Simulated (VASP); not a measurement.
All values below come from PBE GGA, VASP's PBE PAW potentials (set 64) (plane waves; VASP).

Input for VASP

**POSCAR**
```
Ga35CN36
1.0
  4.8683178927  -8.4321738171   0.0000000000
  4.8683178927   8.4321738171   0.0000000000
  0.0000000000   0.0000000000  10.5562839806
Ga N C
35 36 1
Cart
  1.6227710081  -0.9369072650   2.6390709951
  1.6227710081   0.9369072650   0.0000000000
  1.6227710081  -0.9369072650   7.9172129854
  1.6653736580   0.9026473428   5.3119220990
  3.2864699648   1.8913787480   2.6765246907
  3.2455468846   3.7476374921   0.0000000000
  3.2932077167   1.9245171911   7.9558278723
  3.2861243142   3.7049791248   5.2822906099
  4.8683178927   4.6845447571   2.6390709951
  4.8683178927   6.5583592871   0.0000000000
  4.8683178927   4.6845447571   7.9172129854
  4.8683178927   6.5583592871   5.2781419903
  3.2455468846  -3.7476374921   2.6390709951
  3.2455420163  -1.8738145300   0.0000000000
  3.2455468846  -3.7476374921   7.9172129854
  3.2238098452  -1.8732580065   5.2451219340
  4.8342153259  -0.9796415219   2.6005194461
  4.8683178927   0.9369156972   0.0000000000
  4.8180622471  -0.9414943675   7.9537905094
  6.4523857736   1.9184966190   2.6775064251
  6.4910889008   3.7476374921   0.0000000000
  6.4694346228   1.9109245270   7.9350319928
  6.5023541884   3.7011256214   5.2383553560
  4.8683178927  -6.5583592871   2.6390709951
  4.8683178927  -4.6845447571   0.0000000000
  4.8683178927  -6.5583592871   7.9172129854
  4.8683178927  -4.6845447571   5.2781419903
  6.4910889008  -3.7476374921   2.6390709951
  6.4910937691  -1.8738145300   0.0000000000
  6.4910889008  -3.7476374921   7.9172129854
  6.5221925838  -1.9000891836   5.2903661671
  8.1138647773  -0.9369072650   2.6390709951
  8.1138647773   0.9369072650   0.0000000000
  8.1138647773  -0.9369072650   7.9172129854
  8.0678445682   0.9476245579   5.3163029569
  1.6227710081  -0.9369072650   4.6289305255
  1.6227710081   0.9369072650   1.9898595303
  1.6227710081  -0.9369072650   9.9070725158
  1.6227710081   0.9369072650   7.2680015206
  3.2235372194   1.9155031973   4.5895028048
  3.2455468846   3.7476374921   1.9898595303
  3.2455420163   1.8738145300   9.9070725158
  3.2455468846   3.7476374921   7.2680015206
  4.8683178927   4.6845447571   4.6289305255
  4.8683178927   6.5583592871   1.9898595303
  4.8683178927   4.6845447571   9.9070725158
  4.8683178927   6.5583592871   7.2680015206
  3.2455468846  -3.7476374921   4.6289305255
  3.2455420163  -1.8738145300   1.9898595303
  3.2455468846  -3.7476374921   9.9070725158
  3.2455420163  -1.8738145300   7.2680015206
  4.8535230746  -0.9769432263   4.6779222394
  4.8683178927   0.9369156972   1.9898595303
  4.8683178927  -0.9369156972   9.9070725158
  4.9122495934   0.9329525755   7.2215116460
  6.4801838687   1.8896248559   4.6500853186
  6.4910889008   3.7476374921   1.9898595303
  6.4910937691   1.8738145300   9.9070725158
  6.4910889008   3.7476374921   7.2680015206
  4.8683178927  -6.5583592871   4.6289305255
  4.8683178927  -4.6845447571   1.9898595303
  4.8683178927  -6.5583592871   9.9070725158
  4.8683178927  -4.6845447571   7.2680015206
  6.4910889008  -3.7476374921   4.6289305255
  6.4910937691  -1.8738145300   1.9898595303
  6.4910889008  -3.7476374921   9.9070725158
  6.4910937691  -1.8738145300   7.2680015206
  8.1138647773  -0.9369072650   4.6289305255
  8.1138647773   0.9369072650   1.9898595303
  8.1138647773  -0.9369072650   9.9070725158
  8.1138647773   0.9369072650   7.2680015206
  4.8889352190   0.8934141124   5.2574200048
```

**INCAR**
```
! general
SYSTEM  = Ga35CN36
PREC    = Normal
ENCUT   = 400
LREAL   = Auto
LASPH   = T
ISYM    = 0
NELECT  = 291.0

! electronic loop
EDIFF   = 1E-5
NELM    = 100
NELMIN  = 4
ALGO    = Fast
LMAXMIX = 4

! smearing
ISMEAR  = 0
SIGMA   = 0.05

! functional
GGA     = PE

! spin
ISPIN   = 2
MAGMOM  = 72*0.0139
NUPDOWN = 1

! ions
IBRION  = 2
NSW     = 60
ISIF    = 2
EDIFFG  = -0.03

! output
LWAVE   = T
LCHARG  = F
LORBIT  = 10
```

File KPOINTS:
```
Automatic mesh
0
Gamma
1 1 1
0 0 0
```

POTCAR, in this order: Ga N C (PBE.64 set). Program: vasp_gam.

What VASP printed:

### OSZICAR
```
...
RMM:   6    -0.425280117709E+03   -0.50183E-05   -0.76278E-05   604   0.163E-02
  26 F= -.42528012E+03 E0= -.42528012E+03  d E =-.127364E-01  mag=     1.0000
       N       E                     dE             d eps       ncg     rms          rms(c)
DAV:   1    -0.425262472352E+03    0.17640E-01   -0.10456E+01   768   0.753E+00    0.667E-01
RMM:   2    -0.425286139792E+03   -0.23667E-01   -0.25363E-01   736   0.984E-01    0.262E-01
RMM:   3    -0.425290659227E+03   -0.45194E-02   -0.51045E-02   841   0.401E-01    0.171E-01
RMM:   4    -0.425290731377E+03   -0.72150E-04   -0.61800E-03   798   0.147E-01    0.953E-02
RMM:   5    -0.425290761839E+03   -0.30462E-04   -0.12089E-03   784   0.680E-02    0.374E-02
RMM:   6    -0.425290785405E+03   -0.23566E-04   -0.30570E-04   782   0.307E-02    0.170E-02
RMM:   7    -0.425290790108E+03   -0.47026E-05   -0.46380E-05   519   0.122E-02
  27 F= -.42529079E+03 E0= -.42529079E+03  d E =-.234088E-01  mag=     1.0000
       N       E                     dE             d eps       ncg     rms          rms(c)
DAV:   1    -0.425297931726E+03   -0.71463E-02   -0.44205E-01   864   0.161E+00    0.132E-01
RMM:   2    -0.425298837958E+03   -0.90623E-03   -0.10270E-02   736   0.210E-01    0.565E-02
RMM:   3    -0.425298975251E+03   -0.13729E-03   -0.18167E-03   825   0.830E-02    0.376E-02
RMM:   4    -0.425298967836E+03    0.74157E-05   -0.24115E-04   752   0.326E-02    0.166E-02
RMM:   5    -0.425298970785E+03   -0.29496E-05   -0.61764E-05   599   0.162E-02
  28 F= -.42529897E+03 E0= -.42529897E+03  d E =-.818068E-02  mag=     1.0000
       N       E                     dE             d eps       ncg     rms          rms(c)
DAV:   1    -0.425304185724E+03   -0.52179E-02   -0.22758E+00   752   0.366E+00    0.302E-01
RMM:   2    -0.425308889619E+03   -0.47039E-02   -0.53319E-02   736   0.478E-01    0.130E-01
RMM:   3    -0.425309609776E+03   -0.72016E-03   -0.96554E-03   827   0.189E-01    0.853E-02
RMM:   4    -0.425309580812E+03    0.28965E-04   -0.13061E-03   754   0.739E-02    0.367E-02
RMM:   5    -0.425309597257E+03   -0.16445E-04   -0.33703E-04   809   0.367E-02    0.158E-02
RMM:   6    -0.425309599381E+03   -0.21246E-05   -0.82292E-05   646   0.173E-02
  29 F= -.42530960E+03 E0= -.42530960E+03  d E =-.188093E-01  mag=     1.0000
       N       E                     dE             d eps       ncg     rms          rms(c)
DAV:   1    -0.425309636089E+03   -0.38832E-04   -0.44483E-01   832   0.162E+00    0.133E-01
RMM:   2    -0.425310567696E+03   -0.93161E-03   -0.10493E-02   736   0.212E-01    0.587E-02
RMM:   3    -0.425310707790E+03   -0.14009E-03   -0.19052E-03   829   0.842E-02    0.380E-02
RMM:   4    -0.425310701988E+03    0.58014E-05   -0.25195E-04   754   0.326E-02    0.168E-02
RMM:   5    -0.425310704648E+03   -0.26599E-05   -0.62330E-05   592   0.162E-02
  30 F= -.42531070E+03 E0= -.42531070E+03  d E =-.199145E-01  mag=     1.0000
       N       E                     dE             d eps       ncg     rms          rms(c)
DAV:   1    -0.425314749522E+03   -0.40475E-02   -0.35473E-01   784   0.151E+00    0.108E-01
RMM:   2    -0.425315291166E+03   -0.54164E-03   -0.66256E-03   736   0.177E-01    0.455E-02
RMM:   3    -0.425315368073E+03   -0.76907E-04   -0.11629E-03   809   0.694E-02    0.329E-02
RMM:   4    -0.425315353863E+03    0.14210E-04   -0.16431E-04   747   0.280E-02    0.125E-02
RMM:   5    -0.425315355916E+03   -0.20537E-05   -0.43126E-05   554   0.140E-02
  31 F= -.42531536E+03 E0= -.42531536E+03  d E =-.465127E-02  mag=     1.0000
       N       E                     dE             d eps       ncg     rms          rms(c)
DAV:   1    -0.425317883467E+03   -0.25296E-02   -0.96088E-01   768   0.249E+00    0.177E-01
RMM:   2    -0.425319357293E+03   -0.14738E-02   -0.17962E-02   736   0.292E-01    0.754E-02
RMM:   3    -0.425319565652E+03   -0.20836E-03   -0.31410E-03   809   0.114E-01    0.546E-02
RMM:   4    -0.425319526585E+03    0.39068E-04   -0.44126E-04   748   0.460E-02    0.209E-02
RMM:   5    -0.425319532736E+03   -0.61512E-05   -0.12355E-04   767   0.230E-02    0.900E-03
RMM:   6    -0.425319533808E+03   -0.10719E-05   -0.24665E-05   472   0.104E-02
  32 F= -.42531953E+03 E0= -.42531953E+03  d E =-.882916E-02  mag=     1.0000
       N       E                     dE             d eps       ncg     rms          rms(c)
DAV:   1    -0.425319700783E+03   -0.16805E-03   -0.22466E-01   824   0.120E+00    0.859E-02
RMM:   2    -0.425320047884E+03   -0.34710E-03   -0.42032E-03   736   0.141E-01    0.369E-02
RMM:   3    -0.425320096825E+03   -0.48941E-04   -0.73812E-04   809   0.554E-02    0.264E-02
RMM:   4    -0.425320088069E+03    0.87555E-05   -0.10287E-04   740   0.223E-02    0.104E-02
RMM:   5    -0.425320089365E+03   -0.12959E-05   -0.26256E-05   480   0.112E-02
  33 F= -.42532009E+03 E0= -.42532009E+03  d E =-.938472E-02  mag=     1.0000
       N       E                     dE             d eps       ncg     rms          rms(c)
DAV:   1    -0.425322922600E+03   -0.28345E-02   -0.36530E-01   768   0.154E+00    0.102E-01
RMM:   2    -0.425323369224E+03   -0.44662E-03   -0.59313E-03   736   0.171E-01    0.455E-02
RMM:   3    -0.425323437008E+03   -0.67784E-04   -0.11063E-03   818   0.663E-02    0.344E-02
RMM:   4    -0.425323416382E+03    0.20626E-04   -0.14811E-04   745   0.271E-02    0.118E-02
RMM:   5    -0.425323417448E+03   -0.10657E-05   -0.38464E-05   527   0.133E-02
  34 F= -.42532342E+03 E0= -.42532342E+03  d E =-.332808E-02  mag=     1.0000
       N       E                     dE             d eps       ncg     rms          rms(c)
DAV:   1    -0.425324241187E+03   -0.82480E-03   -0.68461E-01   736   0.210E+00    0.140E-01
RMM:   2    -0.425325095111E+03   -0.85392E-03   -0.11234E-02   736   0.236E-01    0.631E-02
RMM:   3    -0.425325227141E+03   -0.13203E-03   -0.21072E-03   821   0.914E-02    0.480E-02
RMM:   4    -0.425325187571E+03    0.39570E-04   -0.28289E-04   745   0.375E-02    0.161E-02
RMM:   5    -0.425325189615E+03   -0.20437E-05   -0.74726E-05   707   0.182E-02
  35 F= -.42532519E+03 E0= -.42532519E+03  d E =-.510025E-02  mag=     1.0000
       N       E                     dE             d eps       ncg     rms          rms(c)
DAV:   1    -0.425326820355E+03   -0.16328E-02   -0.38652E-01   760   0.158E+00    0.110E-01
RMM:   2    -0.425327373158E+03   -0.55280E-03   -0.68187E-03   737   0.183E-01    0.481E-02
RMM:   3    -0.425327464198E+03   -0.91040E-04   -0.12800E-03   823   0.720E-02    0.353E-02
RMM:   4    -0.425327445430E+03    0.18767E-04   -0.15709E-04   749   0.286E-02    0.144E-02
RMM:   5    -0.425327445990E+03   -0.56020E-06   -0.43361E-05   573   0.145E-02
  36 F= -.42532745E+03 E0= -.42532745E+03  d E =-.225638E-02  mag=     1.0000
       N       E                     dE             d eps       ncg     rms          rms(c)
DAV:   1    -0.425327673973E+03   -0.22854E-03   -0.23358E-01   816   0.123E+00    0.861E-02
RMM:   2    -0.425328014113E+03   -0.34014E-03   -0.41658E-03   737   0.143E-01    0.381E-02
RMM:   3    -0.425328071134E+03   -0.57021E-04   -0.78897E-04   827   0.564E-02    0.283E-02
RMM:   4    -0.425328059465E+03    0.11669E-04   -0.99252E-05   739   0.227E-02    0.109E-02
RMM:   5    -0.425328059714E+03   -0.24955E-06   -0.25413E-05   476   0.113E-02
  37 F= -.42532806E+03 E0= -.42532806E+03  d E =-.287010E-02  mag=     1.0000
       N       E                     dE             d eps       ncg     rms          rms(c)
DAV:   1    -0.425328516159E+03   -0.45669E-03   -0.25697E-01   752   0.128E+00    0.896E-02
RMM:   2    -0.425328897322E+03   -0.38116E-03   -0.45562E-03   737   0.145E-01    0.374E-02
RMM:   3    -0.425328951768E+03   -0.54446E-04   -0.80578E-04   816   0.558E-02    0.286E-02
RMM:   4    -0.425328935412E+03    0.16355E-04   -0.10855E-04   741   0.234E-02    0.923E-03
RMM:   5    -0.425328935967E+03   -0.55487E-06   -0.25044E-05   473   0.110E-02
  38 F= -.42532894E+03 E0= -.42532894E+03  d E =-.876253E-03  mag=     1.0000
```

OUTCAR:
```
------------------------ aborting loop because EDIFF is reached ----------------------------------------
  FORCE on cell =-STRESS in cart. coord.  units (eV):
  Direction    XX          YY          ZZ          XY          YZ          ZX
  --------------------------------------------------------------------------------------
  Total        3.9281198      4.2278230     -7.1841240     -0.0583923      0.0087202     -0.0260282
  in kB        7.2616575      7.8156993    -13.2808192     -0.1079460      0.0161205     -0.0481166
  external PRESSURE =       0.5988459 kB  Pullay stress =       0.0000000 kB
  volume of cell :      866.68
      direct lattice vectors                 reciprocal lattice vectors
     4.868317893 -8.432173817  0.000000000     0.102704879 -0.059296690  0.000000000
     4.868317893  8.432173817  0.000000000     0.102704879  0.059296690  0.000000000
     0.000000000  0.000000000 10.556283981     0.000000000  0.000000000  0.094730305
  FREE ENERGIE OF THE ION-ELECTRON SYSTEM (eV)
  ---------------------------------------------------
  free  energy   TOTEN  =      -425.3289359673 eV

  energy  without entropy=     -425.3289359673  energy(sigma->0) =     -425.32893597

 total charge

# of ion       s       p       d       tot
------------------------------------------
    1        1.005   1.344   0.356   2.705
    2        1.001   1.317   0.344   2.663
    3        1.002   1.347   0.358   2.707
    4        1.007   1.256   0.316   2.578
    5        1.001   1.292   0.331   2.624
    6        1.001   1.317   0.344   2.663
    7        1.006   1.286   0.330   2.622
    8        1.006   1.255   0.316   2.577
    9        1.005   1.344   0.356   2.704
   10        1.002   1.345   0.356   2.703
   11        1.002   1.346   0.357   2.705
   12        1.001   1.332   0.346   2.679
   13        1.001   1.333   0.351   2.686
   14        1.001   1.317   0.344   2.663
   15        1.003   1.339   0.353   2.695
   16        1.006   1.256   0.316   2.579
   17        1.002   1.294   0.332   2.627
   18        1.009   1.372   0.367   2.748
   19        1.006   1.289   0.330   2.625
   20        1.001   1.293   0.331   2.625
   21        1.001   1.316   0.344   2.661
   22        1.006   1.288   0.330   2.623
   23        1.006   1.255   0.316   2.577
   24        1.001   1.334   0.351   2.686
   25        1.001   1.345   0.357   2.702
   26        1.003   1.340   0.353   2.696
   27        0.999   1.344   0.357   2.700
   28        1.001   1.334   0.351   2.686
   29        1.001   1.317   0.344   2.662
   30        1.003   1.340   0.353   2.696
   31        1.007   1.260   0.318   2.584
   32        1.005   1.345   0.356   2.706
   33        1.001   1.317   0.344   2.662
   34        1.002   1.347   0.358   2.707
   35        1.007   1.259   0.317   2.583
   36        1.247   2.439   0.000   3.686
   37        1.250   2.426   0.000   3.677
   38        1.247   2.440   0.000   3.688
   39        1.246   2.447   0.000   3.693
   40        1.260   2.401   0.000   3.660
   41        1.250   2.426   0.000   3.677
   42        1.254   2.424   0.000   3.678
   43        1.246   2.447   0.000   3.693
   44        1.247   2.439   0.000   3.686
   45        1.247   2.443   0.000   3.689
   46        1.248   2.440   0.000   3.687
   47        1.245   2.444   0.000   3.690
   48        1.266   2.397   0.000   3.663
   49        1.250   2.426   0.000   3.677
   50        1.248   2.438   0.000   3.685
   51        1.246   2.447   0.000   3.693
   52        1.259   2.404   0.000   3.663
   53        1.251   2.458   0.000   3.709
   54        1.254   2.425   0.000   3.679
   55        1.258   2.398   0.000   3.656
   56        1.259   2.403   0.000   3.662
   57        1.250   2.426   0.000   3.676
   58        1.254   2.425   0.000   3.679
   59        1.246   2.447   0.000   3.693
   60        1.267   2.397   0.000   3.663
   61        1.246   2.446   0.000   3.692
   62        1.247   2.438   0.000   3.685
   63        1.245   2.448   0.000   3.693
   64        1.266   2.397   0.000   3.664
   65        1.250   2.426   0.000   3.677
   66        1.248   2.438   0.000   3.686
   67        1.246   2.447   0.000   3.694
   68        1.247   2.440   0.000   3.687
   69        1.250   2.426   0.000   3.677
   70        1.247   2.440   0.000   3.688
   71        1.246   2.447   0.000   3.693
   72        0.813   1.437   0.000   2.250
--------------------------------------------------
tot         80.960 134.955  11.984 227.900

 magnetization (x)

# of ion       s       p       d       tot
------------------------------------------
    1        0.004   0.001   0.000   0.005
    2        0.001   0.001   0.000   0.003
    3       -0.000  -0.000   0.001   0.000
    4        0.018   0.024   0.003   0.046
    5        0.004   0.002   0.002   0.009
    6        0.001   0.001   0.000   0.003
    7        0.010   0.002  -0.000   0.012
    8        0.018   0.024   0.003   0.046
    9        0.004   0.001   0.000   0.005
...
```
(Selected blocks of OUTCAR.)

CONTCAR:
```
Ga35CN36
   1.00000000000000
     4.8683178927000004   -8.4321738171000007    0.0000000000000000
     4.8683178927000004    8.4321738171000007    0.0000000000000000
     0.0000000000000000    0.0000000000000000   10.5562839805999999
  Ga              N               C
    35    36     1
Direct
     0.2222291410529160    0.1114421342375216    0.2510422246672445
     0.1122185459355764    0.2244824745696906    0.0006007772307694
     0.2231909256536486    0.1120459110503706    0.7513865565065523
     0.1180333894343152    0.2299554664498950    0.5000271323679354
     0.2294705466522118    0.4479593043548544    0.2556426027050290
     0.1121376172995392    0.5540176554415638    0.0007383011529884
     0.2262930425463958    0.4463929239492803    0.7406260276314773
     0.1180024784490831    0.5545812886696616    0.4999683305216563
     0.2221328004477714    0.7770823727592011    0.2511617111085343
     0.1113016997930533    0.8888181351383052    0.0013435438637130
     0.2231469319780050    0.7776903894151032    0.7512990534189362
     0.1117624669126914    0.8892391388287152    0.5019334772865300
     0.5560895635673687    0.1113879959163231    0.2520816449927248
     0.4458585353393274    0.2250785459436002    0.0008250141401586
     0.5556700931644999    0.1111158150711245    0.7502650504765312
     0.4455622491302700    0.2301795684012470    0.5002653721874203
     0.5512240860730301    0.4482059391947011    0.2558376703451175
     0.4438988389637048    0.5552661984465292    0.9959923330834276
     0.5541366238612438    0.4470678678083339    0.7409318608592802
     0.5514571312782328    0.7697925559167692    0.2557223627716799
     0.4457548563661093    0.8871703637080720    0.0008556398124973
     0.5541732836505641    0.7737696978485991    0.7408689630041224
     0.4456585828915251    0.8820900574779423    0.5000996165986008
     0.8880806934400034    0.1112745331222337    0.2520398846449365
     0.7775815194050867    0.2220652747580201    0.0000388634912173
     0.8892803691134759    0.1110556429988856    0.7503146391169174
     0.7781290290733703    0.2224327950466873    0.5013071870186363
     0.8879185930069631    0.4431570583451260    0.2520694440463179
     0.7746953065082059    0.5541076382019906    0.0008749367250175
     0.8893940652389958    0.4449446384198957    0.7503018689319422
     0.7703708457618358    0.5551185706216344    0.5001927677861657
     0.8881249827419764    0.7771998972424616    0.2511787606001246
     0.7750868982189248    0.8870642546175592    0.0007981355377266
     0.8891762951337654    0.7778663469576410    0.7513214279614771
     0.7707123888975874    0.8820611784854008    0.5001536974933003
     0.2228132173861666    0.1118341233987271    0.4392652967792207
     0.1121836071543299    0.2249447291651497    0.1912352062311955
     0.2226977764698912    0.1117357637544743    0.9403718848423495
     0.1116273356289817    0.2216728910707615    0.6881398467990851
     0.2704207854490898    0.4684680252629828    0.4499500407106146
     0.1120319488884392    0.5535160571890949    0.1913805961523987
     0.2232384064707201    0.4448427434778395    0.9314066568295832
     0.1116689883723012    0.5565268288622113    0.6880645085615988
     0.2227681626822862    0.7775679884864095    0.4393749088841052
     0.1108670060145178    0.8886264418480724    0.1896303575556148
     0.2226106059431974    0.7772715734179736    0.9403624397904721
     0.1119470910960721    0.8893115466366595    0.6905822647047529
     0.5555258239867837    0.1111890976673371    0.4404685026887160
     0.4458170222038182    0.2252840751414360    0.1914518556416588
     0.5543770804931213    0.1104134290177808    0.9393934874356177
     0.4443959154270627    0.2222543359840514    0.6882840061665071
     0.5321269814670150    0.4686804620548324    0.4501430015610216
     0.4439599354048833    0.5553226692233846    0.1823645769654299
     0.5545656318381138    0.4452922748044961    0.9315057641089347
     0.4448110451599340    0.5557101450340830    0.6476228397235164
     0.5322319430354379    0.7300206786652774    0.4501222127302734
     0.4457445836442826    0.8871374319807044    0.1915127345286592
     0.5547813369113456    0.7759347039046963    0.9315444870867507
     0.4443937191730979    0.8887231801730084    0.6881896204976030
     0.8890569177503947    0.1107423856521992    0.4403724679904127
     0.7773716168189475    0.2218625620641346    0.1880277896935041
     0.8890340871756420    0.1102762033140326    0.9394067077986278
     0.7781858380648257    0.2224511388588237    0.6901827068583483
     0.8888650864667159    0.4449712801898306    0.4403997894969253
     0.7740895670049934    0.5536208210701126    0.1915185351301154
     0.8890487618606688    0.4452421617441023    0.9394262463476788
     0.7787584365581455    0.5566634591441044    0.6881991247052104
     0.8890982470994216    0.7777835334585771    0.4393484439073910
     0.7744017048253903    0.8870627308014480    0.1914883127313659
     0.8884625071022900    0.7773183783442446    0.9403506613446564
     0.7788782356676850    0.8887308724237081    0.6881638316304913
     0.4449826263226959    0.5558196472983091    0.4970014053028056
```

At this cut-off the stress carries a Pulay error, which pulls relaxed volumes low. The cell is charged, with a uniform compensating background. The supercell is sampled at Γ alone, which is coarse: total energies, pressure and levels can be off, energies of defects by several tenths of an eV.

The cell is a supercell with a defect, built from GaN (wurtzite): C_Ga, charge -2. Carbon on a gallium site is a shallow donor, so this charge state is a formal one: three electrons beyond the filled bonds occupy states derived from the conduction band, and the energy and relaxed structure depend on the size of the cell.
